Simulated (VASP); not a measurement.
# H3CNO in VASP: single point with LDA

Aim: the single point of H3CNO with LDA.

Program: VASP 6.6.1. These are calculated values, not measurements. Logs are shortened: lines on timing, memory, paths and dates and some standing lists are left out, and cuts for length are marked.

**1. The cell of the first run**

The cell holds a disordered packing, 30 atoms: a = 8.575 Å, b = 8.575 Å, c = 8.575 Å, α = 90.00°, β = 90.00°, γ = 90.00°.

**2. Single point, LDA**

Input file INCAR:

```
SYSTEM = H3CNO
PREC     = Accurate       ! precision mode
ENCUT    = 1000           ! plane-wave cutoff, eV
EDIFF    = 1E-6           ! SCF threshold, eV
ISMEAR   = -1             ! smearing method
SIGMA    = 0.05           ! smearing width, eV
LREAL    = Auto         
LASPH    = .True.         ! aspherical terms in the spheres
NELM     = 120            ! most SCF steps
ALGO     = Normal         ! electronic algorithm
ISIF     = 2              ! what is computed and relaxed
LWAVE    = .False.        ! write WAVECAR
LCHARG   = .False.        ! write CHGCAR
GGA      = CA             ! functional
NBANDS   = 66             ! bands
GGA_COMPAT= .False.
```

Input file KPOINTS:

```
regular mesh
0
Gamma
  1 1 1
  0 0 0
```

Input file POSCAR:

```
H3CNO
1.0
    8.5748860000      0.0000000000      0.0000000000
    0.0000000000      8.5748860000      0.0000000000
    0.0000000000      0.0000000000      8.5748860000
N H O C
5 15 5 5
Direct
    0.4917966256      0.8030893938      0.7249892302
    0.5342928174      0.1999093632      0.4677963066
    1.0482821579      0.6884639633      0.1711159775
    0.5092312598      0.9801296484      0.2052971900
    0.2459974395      0.3937894918      0.3302084716
    0.4134515608      0.8691660740      0.7903428687
    0.6096524199      0.8345417070      0.7646165792
    0.5196453924      0.8656441613      0.6287780386
    0.6015356939      0.2931817403      0.4302797728
    0.4857790529      0.2263586944      0.5585263757
    0.6200782145      0.1142755717      0.5090330064
    1.1155600203      0.7810832704      0.1807837445
    1.1254027167      0.5975123168      0.1994312228
    0.9614705082      0.7082776377      0.2483998038
    0.5318438053      0.9722578236      0.0856337915
    0.4317841660      0.8976445868      0.2189416862
    0.4801696489      1.0744049542      0.2582425003
    0.3154444269      0.3212754082      0.2717703769
    0.3044122103      0.5004381399      0.3506868779
    0.2497992393      0.3326691457      0.4321107009
    0.7269367779     -0.1233252547      0.4786419318
    0.2362130529      0.2831991003      0.9743103290
    0.2254607233      0.9823104354      0.6110868413
    0.6961025488      0.5875996486      1.0348475770
    0.2297756495      0.7725816996     -0.1401884527
    0.7321146893     -0.1288530250      0.3453223751
    0.3266515730      0.2516301674      0.8851662868
    0.1181939912      0.9063210870      0.6132209804
    0.7347619549      0.5576983764      1.1598871402
    0.2349652229      0.6801373219     -0.0497382706
```

Potentials or basis: VASP PAW LDA potentials, release 64 (N_h, H_h, O_h, C_h).

On the command line:

```console
cat potpaw_LDA.64/N_h/POTCAR potpaw_LDA.64/H_h/POTCAR potpaw_LDA.64/O_h/POTCAR potpaw_LDA.64/C_h/POTCAR > POTCAR
mpirun -np 1 vasp_gam > vasp.out
```

OUTCAR:

```text
SYSTEM = H3CNO
   PREC = Accurate
   ENCUT = 1000
   EDIFF = 1E-6
   ISMEAR = -1
   LREAL = Auto
   LASPH = .True.
   NELM = 120
   ISIF = 2
   GGA = CA

 ion  position               nearest neighbor table
   1  0.492  0.803  0.725-   8 1.01   6 1.04   7 1.10
   2  0.534  0.200  0.468-  10 0.91   9 1.04  11 1.10
   3  0.048  0.688  0.171-  12 0.99  14 1.01  13 1.05
   4  0.509  0.980  0.205-  17 0.96  16 0.98  15 1.05
   5  0.246  0.394  0.330-  18 1.00  20 1.02  19 1.06
   6  0.413  0.869  0.790-   1 1.04
   7  0.610  0.835  0.765-   1 1.10
   8  0.520  0.866  0.629-   1 1.01
   9  0.602  0.293  0.430-   2 1.04
  10  0.486  0.226  0.559-   2 0.91
  11  0.620  0.114  0.509-   2 1.10
[... 17 lines left out ...]
  29  0.735  0.558  0.160-  24 1.15
  30  0.235  0.680  0.950-  25 1.11

  LATTYP: Found a simple cubic cell.
 ALAT       =     8.5748860000

  Lattice vectors:

 A1 = (   8.5748860000,   0.0000000000,   0.0000000000)
 A2 = (   0.0000000000,   8.5748860000,   0.0000000000)
 A3 = (   0.0000000000,   0.0000000000,   8.5748860000)

Analysis of symmetry for initial positions (statically):
=====================================================================
 Subroutine PRICEL returns:
 Original cell was already a primitive cell.

 Routine SETGRP: Setting up the symmetry group for a
 simple cubic supercell.

 Subroutine GETGRP returns: Found  1 space group operations
 (whereof  1 operations were pure point group operations)
 out of a pool of 48 trial point group operations.

The static configuration has the point symmetry C_1 .

Analysis of symmetry for dynamics (positions and initial velocities):
=====================================================================
 Subroutine PRICEL returns:
 Original cell was already a primitive cell.

 Routine SETGRP: Setting up the symmetry group for a
 simple cubic supercell.

 Subroutine GETGRP returns: Found  1 space group operations
 (whereof  1 operations were pure point group operations)
 out of a pool of 48 trial point group operations.

The dynamic configuration has the point symmetry C_1 .

 Subroutine INISYM returns: Found  1 space group operations
 (whereof  1 operations are pure point group operations),
 and found     1 'primitive' translations

----------------------------------------------------------------------------------------

                                     Primitive cell

  volume of cell :     630.5000

  direct lattice vectors                    reciprocal lattice vectors
     8.574886000  0.000000000  0.000000000     0.116619626  0.000000000  0.000000000
     0.000000000  8.574886000  0.000000000     0.000000000  0.116619626  0.000000000
     0.000000000  0.000000000  8.574886000     0.000000000  0.000000000  0.116619626

  length of vectors
     8.574886000  8.574886000  8.574886000     0.116619626  0.116619626  0.116619626

  position of ions in fractional coordinates (direct lattice)
     0.491796626  0.803089394  0.724989230
     0.534292817  0.199909363  0.467796307
     0.048282158  0.688463963  0.171115978
     0.509231260  0.980129648  0.205297190
     0.245997440  0.393789492  0.330208472
     0.413451561  0.869166074  0.790342869
[... 22 lines left out ...]
     0.734761955  0.557698376  0.159887140
     0.234965223  0.680137322  0.950261729

  ion indices of the primitive-cell ions
   primitive index   ion index
                 1           1
                 2           2
                 3           3
                 4           4
                 5           5
                 6           6
[... 22 lines left out ...]
                29          29
                30          30

----------------------------------------------------------------------------------------

 KPOINTS: regular mesh

Automatic generation of k-mesh.
 Grid dimensions read from file:
 generate k-points for:    1    1    1

 Generating k-lattice:

  Cartesian coordinates                     Fractional coordinates (reciprocal lattice)
     0.116619626  0.000000000  0.000000000     1.000000000  0.000000000  0.000000000
     0.000000000  0.116619626  0.000000000     0.000000000  1.000000000  0.000000000
     0.000000000  0.000000000  0.116619626     0.000000000  0.000000000  1.000000000

  Length of vectors
     0.116619626  0.116619626  0.116619626

  Shift w.r.t. Gamma in fractional coordinates (k-lattice)
     0.000000000  0.000000000  0.000000000

 Subroutine IBZKPT returns following result:
 ===========================================

 Found      1 irreducible k-points:

 Following reciprocal coordinates:
            Coordinates               Weight
  0.000000  0.000000  0.000000      1.000000
   k-points           NKPTS =      1   k-points in BZ     NKDIM =      1   number of bands    NBANDS=     66
   number of dos      NEDOS =    301   number of ions     NIONS =     30
   total plane-waves  NPLWV = 729000
   dimension x,y,z NGX =    90 NGY =   90 NGZ =   90
   dimension x,y,z NGXF=   180 NGYF=  180 NGZF=  180
   ions per type =               5  15   5   5
   NGX,Y,Z   is equivalent  to a cutoff of  17.45, 17.45, 17.45 a.u.
   NGXF,Y,Z  is equivalent  to a cutoff of  34.90, 34.90, 34.90 a.u.
 SYSTEM =  H3CNO
   PREC   = accura    normal or accurate (medium, high low for compatibility)
   ISTART =      0    job   : 0-new  1-cont  2-samecut
   ICHARG =      2    charge: 1-file 2-atom 10-const
   ISPIN  =      1    spin polarized calculation?
   LNONCOLLINEAR =      F non collinear calculations
   LSORBIT =      F    spin-orbit coupling
   LASPH  =      T    aspherical Exc in radial PAW
   ENCUT  = 1000.0 eV  73.50 Ry    8.57 a.u.  22.11 22.11 22.11*2*pi/ulx,y,z
   NELM   =    120;   NELMIN=  2; NELMDL= -5     # of ELM steps
   EDIFF  = 0.1E-05   stopping-criterion for ELM
   LREAL  =      T    real-space projection
   EDIFFG = 0.1E-04   stopping-criterion for IOM
   NSW    =      0    number of steps for IOM
   IBRION =     -1    ionic relax: 0-MD 1-quasi-New 2-CG
   NFREE  =      0    steps in history (QN), initial steepest desc. (CG)
   ISIF   =      2    stress and relaxation
   ISYM   =      2    0-nonsym 1-usesym 2-fastsym
   POTIM  = 0.5000    time-step for ionic-motion
   TEBEG  =    0.0;   TEEND  =   0.0 temperature during run
   PSTRESS=    0.0 pullay stress
   NELECT =      90.0000    total number of electrons
   NUPDOWN=      -1.0000    fix difference up-down
   EMIN   =  10.00;   EMAX   =-10.00  energy-range for DOS
   EFERMI =   0.00;   METHOD = LEGACY
   ISMEAR =    -1;   SIGMA  =   0.05  broadening in eV -4-tet -1-fermi 0-gaus
   EFERMI_NEDOS =   21; number of points for ismear=-14 and -15
   IALGO  =     38    algorithm
   IMIX   =      4    mixing-type and parameters
     AMIX     =   0.40;   BMIX     =  1.00
     AMIX_MAG =   1.60;   BMIX_MAG =  1.00
  volume/ion in A,a.u.               =      21.02       141.83
  Fermi-wavevector in a.u.,A,eV,Ry     =   0.855580  1.616812  9.959699  0.732017
  Thomas-Fermi vector in A             =   1.972351
   LORBIT       =      0    0 simple, 1 ext, 2 COOP (PROOUT), +10 PAW based schemes
   GGA     = CA    functional components
   LHFCALC =     F    Hartree Fock is set to
   AEXX    =    0.0000 exact exchange contribution
   IVDW    =     0    specifies the selected vdW correction
   LEPSILON=     F    determine dielectric tensor
   LRPA    =     F    only Hartree local field effects (RPA)
 non-spin polarized calculation
  energy-cutoff  :     1000.00
  volume of cell :      630.50
 maximum number of plane-waves:     22573
 NGX is ok and might be reduce to    90
   NGX = 45   NGY = 45   NGZ = 45

 number of electron      90.0000000 magnetization

 Free energy of the ion-electron system (eV)
  ---------------------------------------------------
  ext. energy  EPLUGINS =         0.00000000
  ---------------------------------------------------
  free energy    TOTEN  =      -179.90459047 eV

  energy without entropy =     -179.90459047  energy(sigma->0) =     -179.90459047

 E-fermi :  -2.5416     XC(G=0):  -5.2796

 val. band max:       -3.7506160002   @ k =   0.0000   0.0000   0.0000
 cond. band min:      -0.2600044217   @ k =   0.0000   0.0000   0.0000
 fundamental gap:      3.4906115785
 Fermi energy:        -2.5415667139

 k-point     1 :       0.0000    0.0000    0.0000
  band No.  band energies     occupation
      1     -27.1326      2.00000
      2     -27.0272      2.00000
      3     -26.9155      2.00000
      4     -26.2736      2.00000
      5     -26.2493      2.00000
      6     -19.4626      2.00000
[... 49 lines left out ...]
     56       1.0432      0.00000
     57       2.0518      0.00000
 [bands above 57 left out]

------------------------ aborting loop because EDIFF is reached ----------------------------------------

  FORCE on cell =-STRESS in cart. coord.  units (eV):
  Direction    XX          YY          ZZ          XY          YZ          ZX
  --------------------------------------------------------------------------------------
  -------------------------------------------------------------------------------------
  Total        1.7257455      3.7177283      5.7051196      0.4046870      0.6428595     -6.7306700
  in kB        4.3853299      9.4472012     14.4974050      1.0283589      1.6335843    -17.1034537
  external PRESSURE =       9.4433120 kB  Pullay stress =       0.0000000 kB

 VOLUME and BASIS-vectors are now :
 -----------------------------------------------------------------------------
  energy-cutoff  :     1000.00
  volume of cell :      630.50
      direct lattice vectors                 reciprocal lattice vectors
     8.574886000  0.000000000  0.000000000     0.116619626  0.000000000  0.000000000
     0.000000000  8.574886000  0.000000000     0.000000000  0.116619626  0.000000000
     0.000000000  0.000000000  8.574886000     0.000000000  0.000000000  0.116619626

 POSITION                                       TOTAL-FORCE (eV/Angst)
 -----------------------------------------------------------------------------------
      4.21710      6.88640      6.21670         2.866172      1.013739      0.993433
      4.58150      1.71420      4.01130         5.043479     -3.106152     -4.947489
      0.41401      5.90350      1.46730         0.435392     -1.479293     -0.380228
      4.36660      8.40450      1.76040         2.024861     -2.550584     -2.896312
      2.10940      3.37670      2.83150        -0.224049      1.383834      0.778386
      3.54530      7.45300      6.77710         0.766866     -0.142531     -0.515783
[... 22 lines left out ...]
      6.30050      4.78220      1.37101        -0.758532      0.591400     -2.335365
      2.01480      5.83210      8.14839         0.453291     -2.277096      1.841209
 -----------------------------------------------------------------------------------
    total drift:                               -0.000290      0.004255     -0.002149

  FREE ENERGIE OF THE ION-ELECTRON SYSTEM (eV)
  ---------------------------------------------------
  free  energy   TOTEN  =      -179.9045904717 eV

  energy  without entropy=     -179.9045904716  energy(sigma->0) =     -179.90459047
```

Run time: 2.9 min. Hardware: 1 thread of Intel Xeon Platinum 8259CL at 2.50GHz (Skylake/Cascade Lake), shared host; peak memory 0.9 GiB.

Results:

```
Free energy   : -179.9046 eV
Pressure      : 0.9 GPa
Largest force : 7.718 eV/Å
```

Forces in eV/Å, atoms in the order of the input:
```
N    2.866  1.014  0.993
N    5.043 -3.106 -4.947
N    0.435 -1.479 -0.380
N    2.025 -2.551 -2.896
N   -0.224  1.384  0.778
H    0.767 -0.143 -0.516
H   -1.843 -1.084  0.575
H   -1.025  0.381 -1.381
H   -0.333 -0.260  0.208
H   -3.396  2.073  5.755
H   -1.416  1.353 -1.019
H    1.006  1.791 -0.083
H   -1.190  0.108  0.176
H   -0.536 -0.409  0.639
H    0.121  0.974  1.000
H   -1.582 -1.539  0.795
H   -0.699  3.123  1.266
H    1.035 -0.328 -1.366
H   -0.323 -1.219 -0.187
H   -0.433  0.310  0.754
O   -0.340  0.265 -0.430
O   -0.375  0.135  0.386
O    0.124  0.260 -0.118
O    0.679 -0.561  2.316
O   -0.859  1.847 -1.417
C    0.639 -0.440  0.233
C    0.409 -0.167 -0.435
C   -0.271 -0.044 -0.203
C   -0.759  0.591 -2.335
C    0.453 -2.277  1.841
```

Levels at points of the mesh, in eV from the Fermi level:
| k point | band 42 | band 43 | band 44 | band 45 | band 46 | band 47 | band 48 | band 49 |
| --- | --- | --- | --- | --- | --- | --- | --- | --- |
| (0.00, 0.00, 0.00) | -1.83 | -1.68 | -1.37 | -1.21 | 2.28 | 2.36 | 2.38 | 2.55 |

Caveat: the k points lie up to 0.73 Å⁻¹ apart; the atoms stand as in a frame of molecular dynamics.
